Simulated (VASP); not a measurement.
Computed with PBEsol GGA, VASP's PBE PAW potentials (set 64) (plane waves; VASP 6.6.1).

The input files of a VASP run:

**POSCAR**
```
WN
1
    2.8437378805     0.0000000000     0.0000000000
   -1.4218689403     2.4627492720     0.0000000000
    0.0000000000     0.0000000000     2.8843860443
W N
1 1
Direct
  0.0000000000   0.0000000000   0.0000000000
  0.6666670000   0.3333330000   0.5000000000
```

### INCAR
```
! general
SYSTEM =WN
PREC   =Accurate
ENCUT  =520
LREAL  =.False.
LASPH  =.True.

! electronic loop
EDIFF  =1E-6
NELM   =100
ALGO   =Normal
LMAXMIX=6

! smearing
ISMEAR =1
SIGMA  =0.1

! functional
GGA    =PS

! ions
IBRION =2
NSW    =60
ISIF   =3
EDIFFG =-0.01

! output
LWAVE  =.False.
LCHARG =.False.
```

File KPOINTS:
```
Regular mesh
0
G
13 13 11
0 0 0
```

POTCAR, in this order: W_sv N (PBE.64 set). Program: vasp_std.

Output of the run:

OSZICAR:
```
       N       E                     dE             d eps       ncg     rms          rms(c)
DAV:   1     0.128158033936E+03    0.12816E+03   -0.10276E+04  3276   0.160E+03
DAV:   2    -0.198567254888E+02   -0.14801E+03   -0.14473E+03  3781   0.411E+02
DAV:   3    -0.251035947056E+02   -0.52469E+01   -0.51530E+01  3914   0.736E+01
DAV:   4    -0.251672955512E+02   -0.63701E-01   -0.63669E-01  3664   0.788E+00
DAV:   5    -0.251679726208E+02   -0.67707E-03   -0.67701E-03  3847   0.698E-01    0.304E+01
DAV:   6    -0.231269896390E+02    0.20410E+01   -0.95570E+00  3991   0.307E+01    0.114E+01
DAV:   7    -0.229656738656E+02    0.16132E+00   -0.70816E-01  3802   0.766E+00    0.774E+00
DAV:   8    -0.229282313597E+02    0.37443E-01   -0.11410E-01  3634   0.374E+00    0.495E-01
DAV:   9    -0.229272303673E+02    0.10010E-02   -0.46052E-03  3411   0.755E-01    0.225E-01
DAV:  10    -0.229270586537E+02    0.17171E-03   -0.62303E-04  3896   0.332E-01    0.247E-02
DAV:  11    -0.229270563472E+02    0.23065E-05   -0.34133E-05  3670   0.762E-02    0.171E-02
DAV:  12    -0.229270570407E+02   -0.69357E-06   -0.27866E-06  3323   0.184E-02
   1 F= -.22927057E+02 E0= -.22926693E+02  d E =-.229271E+02
       N       E                     dE             d eps       ncg     rms          rms(c)
DAV:   1    -0.229276487874E+02   -0.59244E-03   -0.22925E-02  3291   0.185E+00    0.186E-01
DAV:   2    -0.229272363700E+02    0.41242E-03   -0.13642E-03  3571   0.380E-01    0.828E-02
DAV:   3    -0.229271015239E+02    0.13485E-03   -0.31065E-04  3656   0.149E-01    0.236E-02
DAV:   4    -0.229270912904E+02    0.10233E-04   -0.33052E-05  3677   0.608E-02    0.104E-02
DAV:   5    -0.229270913578E+02   -0.67330E-07   -0.40222E-06  3336   0.189E-02
   2 F= -.22927091E+02 E0= -.22926730E+02  d E =-.343170E-04
       N       E                     dE             d eps       ncg     rms          rms(c)
DAV:   1    -0.229271787468E+02   -0.87456E-04   -0.30435E-03  3291   0.671E-01    0.678E-02
DAV:   2    -0.229271252037E+02    0.53543E-04   -0.18086E-04  3571   0.138E-01    0.302E-02
DAV:   3    -0.229271073844E+02    0.17819E-04   -0.40422E-05  3651   0.539E-02    0.886E-03
DAV:   4    -0.229271059747E+02    0.14097E-05   -0.44465E-06  3336   0.224E-02    0.366E-03
DAV:   5    -0.229271058122E+02    0.16251E-06   -0.56566E-07  1643   0.764E-03
   3 F= -.22927106E+02 E0= -.22926743E+02  d E =-.487715E-04
       N       E                     dE             d eps       ncg     rms          rms(c)
DAV:   1    -0.229273726881E+02   -0.26671E-03   -0.87195E-03  3276   0.128E+00    0.214E-01
DAV:   2    -0.229271473756E+02    0.22531E-03   -0.52094E-04  3431   0.283E-01    0.621E-02
DAV:   3    -0.229270923002E+02    0.55075E-04   -0.16956E-04  3716   0.130E-01    0.228E-02
DAV:   4    -0.229270903664E+02    0.19338E-05   -0.66895E-06  3776   0.312E-02    0.209E-02
DAV:   5    -0.229270896566E+02    0.70981E-06   -0.83687E-07  1753   0.107E-02
   4 F= -.22927090E+02 E0= -.22926728E+02  d E =0.161556E-04
       N       E                     dE             d eps       ncg     rms          rms(c)
DAV:   1    -0.229272486822E+02   -0.15832E-03   -0.43223E-03  3276   0.897E-01    0.151E-01
DAV:   2    -0.229271372987E+02    0.11138E-03   -0.25678E-04  3431   0.199E-01    0.435E-02
DAV:   3    -0.229271110453E+02    0.26253E-04   -0.82825E-05  3686   0.906E-02    0.160E-02
DAV:   4    -0.229271104641E+02    0.58113E-06   -0.30653E-06  2754   0.219E-02
   5 F= -.22927110E+02 E0= -.22926748E+02  d E =-.465196E-05
```

File OUTCAR:
```
------------------------ aborting loop because EDIFF is reached ----------------------------------------
  FORCE on cell =-STRESS in cart. coord.  units (eV):
  Direction    XX          YY          ZZ          XY          YZ          ZX
  --------------------------------------------------------------------------------------
  Total       -0.0068751     -0.0068751     -0.0011822      0.0000000     -0.0000000      0.0000000
  in kB       -0.5453642     -0.5453642     -0.0937782      0.0000000     -0.0000000      0.0000000
  external PRESSURE =      -0.3948355 kB  Pullay stress =       0.0000000 kB
  volume of cell :       20.20
      direct lattice vectors                 reciprocal lattice vectors
     2.845210164 -0.000000000 -0.000000000     0.351467885  0.202920076 -0.000000000
    -1.422605082  2.464024307 -0.000000000     0.000000000  0.405840152  0.000000000
     0.000000000 -0.000000000  2.881006357     0.000000000  0.000000000  0.347100935
  FREE ENERGIE OF THE ION-ELECTRON SYSTEM (eV)
  ---------------------------------------------------
  free  energy   TOTEN  =       -22.9271104641 eV

  energy  without entropy=      -22.9260232152  energy(sigma->0) =      -22.92674805

 reached required accuracy - stopping structural energy minimisation
```
(Selected blocks of OUTCAR.)

### CONTCAR
```
WN
   1.00000000000000
     2.8452101640683454   -0.0000000000000299   -0.0000000000000000
    -1.4226050820842242    2.4640243070118304   -0.0000000000000000
     0.0000000000000000   -0.0000000000000000    2.8810063572609987
  W               N
     1     1
Direct
     0.0000000000000000    0.0000000000000000    0.0000000000000000
     0.6666669999999968    0.3333330000000032    0.5000000000000000
```

**OUTCAR**
```
 val. band max:       13.1913291117   @ k =   0.2308   0.1538   0.0000

 cond. band min:      13.2060522318   @ k =   0.2308   0.0769   0.3636


 Fermi energy:        13.2029415969

 k-point     1 :       0.0000    0.0000    0.0000
  band No.  band energies     occupation
      1     -62.4719      2.00000
      2     -26.7269      2.00000
      3     -26.2013      2.00000
      4     -26.2013      2.00000
      5      -6.3681      2.00000
      6       6.7398      2.00000
      7       7.0923      2.00000
      8       7.0923      2.00000
      9       8.6031      2.00000
     10      14.5382     -0.00000
     11      14.6730     -0.00000
     12      14.8833     -0.00000
     13      14.8833     -0.00000

 k-point     2 :       0.0769    0.0000    0.0000
  band No.  band energies     occupation
      1     -62.4676      2.00000
      2     -26.7188      2.00000
      3     -26.2634      2.00000
      4     -26.2149      2.00000
      5      -6.2375      2.00000
      6       6.6086      2.00000
      7       7.0292      2.00000
      8       7.1991      2.00000
      9       8.3748      2.00000
     10      14.5231     -0.00000
     11      14.6089     -0.00000
     12      14.8848     -0.00000
     13      14.9005     -0.00000

 k-point     3 :       0.1538    0.0000    0.0000
  band No.  band energies     occupation
      1     -62.4554      2.00000
      2     -26.6962      2.00000
      3     -26.4324      2.00000
      4     -26.2524      2.00000
      5      -5.8696      2.00000
      6       5.8194      2.00000
      7       7.4146      2.00000
      8       7.4888      2.00000
      9       7.8223      2.00000
     10      13.9257     -0.00000
     11      14.4361     -0.00000
     12      14.9279     -0.00000
     13      15.4186      0.00000

 k-point     4 :       0.2308    0.0000    0.0000
  band No.  band energies     occupation
      1     -62.4381      2.00000
      2     -26.6643      2.00000
      3     -26.6640      2.00000
...
```

Unless said otherwise, spin-orbit coupling is left out, though it shifts the bands of the heavy elements here.

The structure was generated: WN was put into the WC type (P-6m2), which need not be its known phase. This run relaxes it. Symmetry was kept, so distortions that lower it aren't found. The start is the result of an earlier pass. The electron count is odd and the run is not spin-polarised, which forces a metal.
